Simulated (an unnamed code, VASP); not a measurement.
# TaC: VASP beside the unnamed code

Aim: how closely do two programs agree when they are given the same cell, functional and k mesh? The cell is generated by rule, not measured, and may not be a known phase. The cell is taken from a series of runs on this material, whose earlier steps may have relaxed, scaled, displaced or heated it; both programs get it as it stands.

Program: the unnamed code. Level of theory: plane waves, with VASP 6.6.1 beside it; PBEsol. Results are calculated unless marked as measured.

## Step 1: The starting structure

It takes space group Fm-3m (No. 225, cubic). Conventional cell: a = 4.440 Å, b = 4.440 Å, c = 4.440 Å, α = 90.00°, β = 90.00°, γ = 90.00°. Nearest to C lie 6 Ta at 2.22 Å. Ta has 6 C at 2.22 Å nearest. Farther neighbours are not listed.

## Step 2: VASP: zone-centre phonons, PBEsol

Second derivatives magnify differences that forces hide, and they need a tight electronic threshold.

Lines of VASP's logs that name or quote its potential files are left out.

Input file INCAR:

```
SYSTEM = TaC
PREC = Accurate
ENCUT = 600
EDIFF = 1E-08
NELM = 120
ISMEAR = 1
SIGMA = 0.2
LREAL = .FALSE.
ALGO = Normal
GGA = PS
NBANDS = 38
LASPH = .TRUE.
LORBIT = 11
LWAVE = .FALSE.
LCHARG = .FALSE.
ISIF = 2
IBRION = 8
GGA_COMPAT = .FALSE.
KPAR = 2
```

Input file POSCAR:

```
TaC
1.0
    4.4396022548      0.0000000000      0.0000000000
    0.0000000000      4.4396022548      0.0000000000
    0.0000000000      0.0000000000      4.4396022548
C Ta
4 4
Direct
    0.5000000000      0.5000000000      0.5000000000
    0.0000000000      0.0000000000      0.5000000000
    0.0000000000      0.5000000000      0.0000000000
    0.5000000000      0.0000000000      0.0000000000
    0.0000000000      0.0000000000      0.0000000000
    0.5000000000      0.5000000000      0.0000000000
    0.5000000000      0.0000000000      0.5000000000
    0.0000000000      0.5000000000      0.5000000000
```

Input file KPOINTS:

```
Automatic mesh
0
Gamma
10 10 10
0 0 0
```

PAW data sets: C and Ta_pv (PBE family, release 64).

Started as:

```sh
mpirun -np 2 vasp_std
```

Numbers of over 12 decimals in the logs are rounded to 6 here.

Output:

```text
[banner, memory and clock lines left out]
running    2 mpi-ranks, on    1 nodes
 distrk:  each k-point on    1 cores,    2 groups
 distr:  one band on    1 cores,    1 groups

 POSCAR found type information on POSCAR C Ta
 POSCAR found :  2 types and       8 ions
|                                                                             |
|               ----> ADVICE to this user running VASP <----                  |
|                                                                             |
|     You enforced a specific xc type in the INCAR file but a different       |
|     [... a line on the potential file left out ...]
|     I HOPE YOU KNOW WHAT YOU ARE DOING!                                     |
|                                                                             |

 LDA part: xc-table for (Slater+PW92), standard interpolation
 POSCAR, INCAR and KPOINTS ok, starting setup
 FFT: planning ... GRIDC
 FFT: planning ... GRID_SOFT
 FFT: planning ... GRID
 WAVECAR not read
 entering main loop
       N       E                     dE             d eps       ncg     rms          rms(c)
DAV:   1     0.575344135981E+03    0.57534E+03   -0.35350E+04  4264   0.183E+03
DAV:   2    -0.701482055208E+02   -0.64549E+03   -0.62878E+03  4838   0.501E+02
DAV:   3    -0.106205053334E+03   -0.36057E+02   -0.34913E+02  5148   0.104E+02
DAV:   4    -0.107072584155E+03   -0.86753E+00   -0.85685E+00  5392   0.151E+01
DAV:   5    -0.107088887818E+03   -0.16304E-01   -0.16224E-01  5304   0.188E+00    0.505E+01
DAV:   6    -0.943940525638E+02    0.12695E+02   -0.65311E+01  5008   0.355E+01    0.208E+01
DAV:   7    -0.942027956414E+02    0.19126E+00   -0.22113E+00  5188   0.689E+00    0.102E+01
DAV:   8    -0.941162145459E+02    0.86581E-01   -0.21279E-01  4814   0.223E+00    0.730E-01
DAV:   9    -0.941116040435E+02    0.46105E-02   -0.38886E-02  5742   0.724E-01    0.250E-01
DAV:  10    -0.941110386918E+02    0.56535E-03   -0.74223E-03  5250   0.483E-01    0.910E-02
DAV:  11    -0.941109451966E+02    0.93495E-04   -0.26881E-04  5464   0.974E-02    0.358E-02
DAV:  12    -0.941109273815E+02    0.17815E-04   -0.18373E-04  5380   0.669E-02    0.176E-02
DAV:  13    -0.941109250081E+02    0.23734E-05   -0.11092E-05  5514   0.171E-02    0.302E-03
DAV:  14    -0.941109249280E+02    0.80114E-07   -0.63063E-07  5552   0.377E-03    0.112E-03
DAV:  15    -0.941109249641E+02   -0.36126E-07   -0.69846E-08  5080   0.135E-03    0.736E-05
DAV:  16    -0.941109249660E+02   -0.19463E-08   -0.19081E-09  3094   0.283E-04
   1 F= -.94110925E+02 E0= -.94113433E+02  d E =0.752287E-02
 Linear response reoptimize wavefunctions to high precision
DAV:   1    -0.941109249661E+02   -0.87311E-10   -0.14391E-10  3176   0.768E-05
 Linear response DOF=           2
 Linear response progress:
  Degree of freedom:   1/  2
       N       E                     dE             d eps       ncg     rms          rms(c)
RMM:   1    -0.131358535564E+00   -0.13136E+00    0.42778E-02 19164   0.152E+00
RMM:   2    -0.125552956323E+00    0.58056E-02   -0.92523E-03 16666   0.319E-01    0.143E-01
RMM:   3    -0.125748870393E+00   -0.19591E-03   -0.20748E-03 14683   0.174E-01    0.685E-02
RMM:   4    -0.126423505076E+00   -0.67463E-03   -0.82695E-04 16426   0.103E-01    0.215E-02
RMM:   5    -0.126496731435E+00   -0.73226E-04   -0.91065E-05 16254   0.401E-02    0.628E-03
RMM:   6    -0.126549961582E+00   -0.53230E-04   -0.20124E-05 16026   0.176E-02    0.397E-03
RMM:   7    -0.126512234268E+00    0.37727E-04   -0.50648E-06 16265   0.893E-03    0.865E-04
RMM:   8    -0.126525299746E+00   -0.13065E-04   -0.58839E-07 16820   0.318E-03    0.271E-04
RMM:   9    -0.126523057763E+00    0.22420E-05   -0.16685E-07 17770   0.105E-03    0.116E-04
RMM:  10    -0.126524102059E+00   -0.10443E-05   -0.49454E-07 18313   0.492E-04    0.660E-05
RMM:  11    -0.126523974566E+00    0.12749E-06   -0.35895E-08 17457   0.275E-04    0.848E-06
RMM:  12    -0.126523988394E+00   -0.13828E-07   -0.60258E-08 18731   0.176E-04    0.537E-06
RMM:  13    -0.126524004714E+00   -0.16320E-07   -0.63626E-08 19899   0.150E-04    0.168E-06
RMM:  14    -0.126523992499E+00    0.12215E-07   -0.10272E-07 19396   0.143E-04    0.861E-07
RMM:  15    -0.126523995720E+00   -0.32206E-08   -0.74282E-08 18859   0.141E-04    0.327E-07
 first order change of Fermi-energy  -0.11813E-03
 force on displaced ion       1 direction 1 : -15.608  -0.000  -0.000
 Linear response progress:
  Degree of freedom:   2/  2
       N       E                     dE             d eps       ncg     rms          rms(c)
RMM:   1    -0.166783815708E+00   -0.16678E+00    0.11126E+01 10036   0.182E+01
RMM:   2    -0.197710296612E+00   -0.30926E-01   -0.47790E-02 15350   0.120E+00    0.119E-01
RMM:   3    -0.197598320371E+00    0.11198E-03   -0.67436E-03 17168   0.287E-01    0.649E-02
RMM:   4    -0.197087623709E+00    0.51070E-03   -0.76614E-04 18896   0.107E-01    0.193E-02
RMM:   5    -0.196951409383E+00    0.13621E-03   -0.85417E-05 18952   0.265E-02    0.831E-03
RMM:   6    -0.196880735041E+00    0.70674E-04   -0.15473E-05 19282   0.945E-03    0.246E-03
RMM:   7    -0.196855448075E+00    0.25287E-04   -0.55599E-06 19702   0.369E-03    0.454E-04
RMM:   8    -0.196855019856E+00    0.42822E-06   -0.43873E-06 19214   0.174E-03    0.149E-04
RMM:   9    -0.196855713470E+00   -0.69361E-06   -0.31129E-06 20759   0.100E-03    0.760E-05
RMM:  10    -0.196856126185E+00   -0.41272E-06   -0.25785E-06 18767   0.716E-04    0.289E-05
RMM:  11    -0.196856308219E+00   -0.18203E-06   -0.15972E-06 20890   0.563E-04    0.157E-05
RMM:  12    -0.196856438677E+00   -0.13046E-06   -0.20127E-06 19855   0.484E-04    0.748E-06
RMM:  13    -0.196856457189E+00   -0.18511E-07   -0.17095E-06 21453   0.433E-04    0.248E-06
RMM:  14    -0.196856496237E+00   -0.39048E-07   -0.17765E-06 21351   0.402E-04    0.189E-06
[...]
RMM:  27    -0.196856615621E+00    0.21923E-08   -0.24399E-06 20897   0.354E-04    0.253E-07
RMM:  28    -0.196856619051E+00   -0.34305E-08   -0.24824E-06 20921   0.354E-04    0.189E-07
RMM:  29    -0.196856618237E+00    0.81459E-09   -0.24560E-06 21091   0.354E-04    0.180E-07
RMM:  30    -0.196856620846E+00   -0.26092E-08   -0.24833E-06 21049   0.354E-04    0.157E-07
RMM:  31    -0.196856618859E+00    0.19864E-08   -0.24630E-06 21120   0.354E-04    0.225E-07
RMM:  32    -0.196856620256E+00   -0.13969E-08   -0.24832E-06 21121   0.354E-04    0.220E-07
RMM:  33    -0.196856618819E+00    0.14369E-08   -0.24553E-06 21184   0.354E-04    0.270E-07
RMM:  34    -0.196856620256E+00   -0.14371E-08   -0.24882E-06 21183   0.354E-04    0.227E-07
 first order change of Fermi-energy   0.21517E-04
 force on displaced ion       5 direction 1 : -18.853  -0.000  -0.000
 Linear response finished
```

Parts of OUTCAR (step 2):

```text
ion  position               nearest neighbor table
   1  0.500  0.500  0.500-   6 2.22   7 2.22   8 2.22   6 2.22   7 2.22   8 2.22
   2  0.000  0.000  0.500-   5 2.22   7 2.22   8 2.22   5 2.22   8 2.22   7 2.22
   3  0.000  0.500  0.000-   5 2.22   6 2.22   8 2.22   8 2.22   5 2.22   6 2.22
   4  0.500  0.000  0.000-   5 2.22   6 2.22   7 2.22   7 2.22   6 2.22   5 2.22
   5  0.000  0.000  0.000-   2 2.22   3 2.22   4 2.22   2 2.22   3 2.22   4 2.22   6 3.14   7 3.14
                             8 3.14   7 3.14   6 3.14   8 3.14   8 3.14   8 3.14   6 3.14   7 3.14
   6  0.500  0.500  0.000-   1 2.22   3 2.22   4 2.22   1 2.22   4 2.22   3 2.22   5 3.14   7 3.14
                             8 3.14   7 3.14   5 3.14   7 3.14   7 3.14   8 3.14   5 3.14   8 3.14
   7  0.500  0.000  0.500-   1 2.22   2 2.22   4 2.22   4 2.22   1 2.22   2 2.22   5 3.14   5 3.14
                             6 3.14   6 3.14   6 3.14   8 3.14   6 3.14   8 3.14   5 3.14   8 3.14
   8  0.000  0.500  0.500-   1 2.22   2 2.22   3 2.22   3 2.22   2 2.22   1 2.22   5 3.14   5 3.14
                             6 3.14   6 3.14   5 3.14   7 3.14   5 3.14   7 3.14   6 3.14   7 3.14

  LATTYP: Found a simple cubic cell.
 ALAT       =     4.4396022548

 Subroutine GETGRP returns: Found 48 space group operations
 (whereof 48 operations were pure point group operations)

The static configuration has the point symmetry O_h .

 Found     56 irreducible k-points:

   k-points           NKPTS =     56   k-points in BZ     NKDIM =     56   number of bands    NBANDS=     38

   dimension x,y,z NGX =    36 NGY =   36 NGZ =   36
   dimension x,y,z NGXF=    72 NGYF=   72 NGZF=   72

   ENCUT  =  600.0 eV  44.10 Ry    6.64 a.u.   8.87  8.87  8.87*2*pi/ulx,y,z

   NELECT =      60.0000    total number of electrons

 k-points in reciprocal lattice and weights: Automatic mesh
   0.00000000  0.00000000  0.00000000       0.001
   0.10000000  0.00000000  0.00000000       0.006
   0.20000000  0.00000000  0.00000000       0.006
   0.30000000  0.00000000  0.00000000       0.006
   0.40000000  0.00000000  0.00000000       0.006
   0.50000000  0.00000000  0.00000000       0.003
   0.10000000  0.10000000  0.00000000       0.012
   0.20000000  0.10000000  0.00000000       0.024
   0.30000000  0.10000000  0.00000000       0.024
[...]
0.50000000  0.50000000  0.40000000       0.006
   0.50000000  0.50000000  0.50000000       0.001

 average (electrostatic) potential at core
       1 -46.8075       2 -46.8075       3 -46.8075       4 -46.8075       5 -34.8765
       6 -34.8765       7 -34.8765       8 -34.8765

 Eigenvectors and eigenvalues of the dynamical matrix
 ----------------------------------------------------

   1 f  =   19.110156 THz   120.072651 2PiTHz  637.446190 cm-1    79.033219 meV
             X         Y         Z           dx          dy          dz
      2.219801  2.219801  2.219801     0.378716    0.323720   -0.000000
      0.000000  0.000000  2.219801    -0.378716   -0.323720    0.000000
      0.000000  2.219801  0.000000    -0.378716    0.323720   -0.000000
      2.219801  0.000000  0.000000     0.378716   -0.323720   -0.000000
      0.000000  0.000000  0.000000    -0.032066   -0.027409   -0.000000
      2.219801  2.219801  0.000000     0.032066    0.027409    0.000000
      2.219801  0.000000  2.219801     0.032066   -0.027409    0.000000
      0.000000  2.219801  2.219801    -0.032066    0.027409    0.000000

   2 f  =   19.110156 THz   120.072651 2PiTHz  637.446190 cm-1    79.033219 meV
             X         Y         Z           dx          dy          dz
      2.219801  2.219801  2.219801    -0.000000    0.000000   -0.498217
      0.000000  0.000000  2.219801     0.000000   -0.000000   -0.498217
      0.000000  2.219801  0.000000     0.000000   -0.000000    0.498217
      2.219801  0.000000  0.000000    -0.000000    0.000000    0.498217
      0.000000  0.000000  0.000000     0.000000    0.000000    0.042184
      2.219801  2.219801  0.000000    -0.000000   -0.000000    0.042184
      2.219801  0.000000  2.219801     0.000000   -0.000000   -0.042184
      0.000000  2.219801  2.219801     0.000000    0.000000   -0.042184

   3 f  =   19.110156 THz   120.072651 2PiTHz  637.446190 cm-1    79.033219 meV
             X         Y         Z           dx          dy          dz
      2.219801  2.219801  2.219801     0.323720   -0.378716    0.000000
      0.000000  0.000000  2.219801    -0.323720    0.378716   -0.000000
      0.000000  2.219801  0.000000    -0.323720   -0.378716    0.000000
      2.219801  0.000000  0.000000     0.323720    0.378716    0.000000
      0.000000  0.000000  0.000000    -0.027409    0.032066   -0.000000
      2.219801  2.219801  0.000000     0.027409   -0.032066    0.000000
      2.219801  0.000000  2.219801     0.027409    0.032066   -0.000000
      0.000000  2.219801  2.219801    -0.027409   -0.032066    0.000000

   4 f  =   18.014942 THz   113.191216 2PiTHz  600.913770 cm-1    74.503778 meV
             X         Y         Z           dx          dy          dz
      2.219801  2.219801  2.219801     0.270934   -0.547436   -0.337465
      0.000000  0.000000  2.219801     0.003478   -0.056026    0.337465
      0.000000  2.219801  0.000000    -0.003478    0.547436   -0.013059
      2.219801  0.000000  0.000000    -0.270934    0.056026    0.013059
      0.000000  0.000000  0.000000     0.038118   -0.077019   -0.047478
      2.219801  2.219801  0.000000     0.000489   -0.007882    0.047478
      2.219801  0.000000  2.219801    -0.000489    0.077019   -0.001837
      0.000000  2.219801  2.219801    -0.038118    0.007882    0.001837

   5 f  =   18.014942 THz   113.191216 2PiTHz  600.913770 cm-1    74.503778 meV
             X         Y         Z           dx          dy          dz
      2.219801  2.219801  2.219801     0.178575   -0.259366    0.582139
      0.000000  0.000000  2.219801    -0.033646   -0.150079   -0.582139
      0.000000  2.219801  0.000000     0.033646    0.259366    0.169098
      2.219801  0.000000  0.000000    -0.178575    0.150079   -0.169098
      0.000000  0.000000  0.000000     0.025124   -0.036490    0.081901
      2.219801  2.219801  0.000000    -0.004734   -0.021114   -0.081901
      2.219801  0.000000  2.219801     0.004734    0.036490    0.023790
      0.000000  2.219801  2.219801    -0.025124    0.021114   -0.023790

   6 f  =   18.014942 THz   113.191216 2PiTHz  600.913770 cm-1    74.503778 meV
             X         Y         Z           dx          dy          dz
      2.219801  2.219801  2.219801     0.038953   -0.054242    0.151447
      0.000000  0.000000  2.219801    -0.008464   -0.036023   -0.151447
      0.000000  2.219801  0.000000     0.008464    0.054242   -0.679360
      2.219801  0.000000  0.000000    -0.038953    0.036023    0.679360
      0.000000  0.000000  0.000000     0.005480   -0.007631    0.021307
      2.219801  2.219801  0.000000    -0.001191   -0.005068   -0.021307
      2.219801  0.000000  2.219801     0.001191    0.007631   -0.095579
      0.000000  2.219801  2.219801    -0.005480    0.005068    0.095579

   7 f  =   18.014942 THz   113.191216 2PiTHz  600.913770 cm-1    74.503778 meV
             X         Y         Z           dx          dy          dz
      2.219801  2.219801  2.219801    -0.486637   -0.188173   -0.018749
      0.000000  0.000000  2.219801     0.263013   -0.385413    0.018749
      0.000000  2.219801  0.000000    -0.263013    0.188173    0.000102
      2.219801  0.000000  0.000000     0.486637    0.385413   -0.000102
      0.000000  0.000000  0.000000    -0.068465   -0.026474   -0.002638
      2.219801  2.219801  0.000000     0.037003   -0.054224    0.002638
      2.219801  0.000000  2.219801    -0.037003    0.026474    0.000014
      0.000000  2.219801  2.219801     0.068465    0.054224   -0.000014

   8 f  =   18.014942 THz   113.191216 2PiTHz  600.913770 cm-1    74.503778 meV
             X         Y         Z           dx          dy          dz
      2.219801  2.219801  2.219801    -0.153380   -0.020374   -0.058434
      0.000000  0.000000  2.219801    -0.640191   -0.230425    0.058434
      0.000000  2.219801  0.000000     0.640191    0.020374   -0.000000
      2.219801  0.000000  0.000000     0.153380    0.230425   -0.000000
      0.000000  0.000000  0.000000    -0.021579   -0.002866   -0.008221
      2.219801  2.219801  0.000000    -0.090068   -0.032418    0.008221
      2.219801  0.000000  2.219801     0.090068    0.002866   -0.000000
      0.000000  2.219801  2.219801     0.021579    0.032418    0.000000

   9 f  =   18.014942 THz   113.191216 2PiTHz  600.913770 cm-1    74.503778 meV
             X         Y         Z           dx          dy          dz
      2.219801  2.219801  2.219801     0.350917    0.290813   -0.104043
      0.000000  0.000000  2.219801     0.100295   -0.511563    0.104043
      0.000000  2.219801  0.000000    -0.100295   -0.290813   -0.000416
      2.219801  0.000000  0.000000    -0.350917    0.511563    0.000416
      0.000000  0.000000  0.000000     0.049370    0.040914   -0.014638
      2.219801  2.219801  0.000000     0.014110   -0.071972    0.014638
      2.219801  0.000000  2.219801    -0.014110   -0.040914   -0.000059
      0.000000  2.219801  2.219801    -0.049370    0.071972    0.000059

  10 f  =   16.976403 THz   106.665887 2PiTHz  566.271857 cm-1    70.208731 meV
             X         Y         Z           dx          dy          dz
      2.219801  2.219801  2.219801     0.201104    0.440448   -0.000000
      0.000000  0.000000  2.219801     0.201104    0.440448    0.000000
      0.000000  2.219801  0.000000     0.201104    0.440448   -0.000000
      2.219801  0.000000  0.000000     0.201104    0.440448   -0.000000
      0.000000  0.000000  0.000000    -0.051815   -0.113482    0.000000
      2.219801  2.219801  0.000000    -0.051815   -0.113482   -0.000000
      2.219801  0.000000  2.219801    -0.051815   -0.113482    0.000000
      0.000000  2.219801  2.219801    -0.051815   -0.113482    0.000000

  11 f  =   16.976403 THz   106.665887 2PiTHz  566.271857 cm-1    70.208731 meV
             X         Y         Z           dx          dy          dz
      2.219801  2.219801  2.219801     0.000000    0.000000    0.484187
      0.000000  0.000000  2.219801    -0.000000    0.000000    0.484187
      0.000000  2.219801  0.000000    -0.000000    0.000000    0.484187
      2.219801  0.000000  0.000000     0.000000    0.000000    0.484187
    [... 145 further lines ...]
      2.219801  0.000000  2.219801    -0.004343   -0.055431    0.480984
      0.000000  2.219801  2.219801    -0.004343   -0.055431    0.480984

 ELASTIC MODULI CONTR FROM IONIC RELAXATION (kBar)
 Direction    XX          YY          ZZ          XY          YZ          ZX
 --------------------------------------------------------------------------------
 XX          -0.0000     -0.0000     -0.0000     -0.0000     -0.0000     -0.0000
 YY          -0.0000     -0.0000     -0.0000     -0.0000     -0.0000     -0.0000
 ZZ          -0.0000     -0.0000     -0.0000     -0.0000      0.0000     -0.0000
 XY          -0.0000     -0.0000     -0.0000     -0.0000     -0.0000     -0.0000
 YZ          -0.0000     -0.0000      0.0000     -0.0000     -0.0000      0.0000
 ZX          -0.0000     -0.0000     -0.0000     -0.0000      0.0000     -0.0000
 --------------------------------------------------------------------------------
```

(Part 1 of 2 ends here.)

[Lines on the potential files, build, host, timing and source positions are cut from VASP's logs without a mark.]

[Logs are printed without paths, hosts, clocks, repeated set-up lines and the standing remarks that a program may print on its own settings, such as how far it seeks lower states.]

[Hosts, paths, dates, database ids (printed as entryN), source tags and the programs' standing remarks are cut or masked in the printed files.]

[VASP runs that did not converge can be left out without a line of their own.]
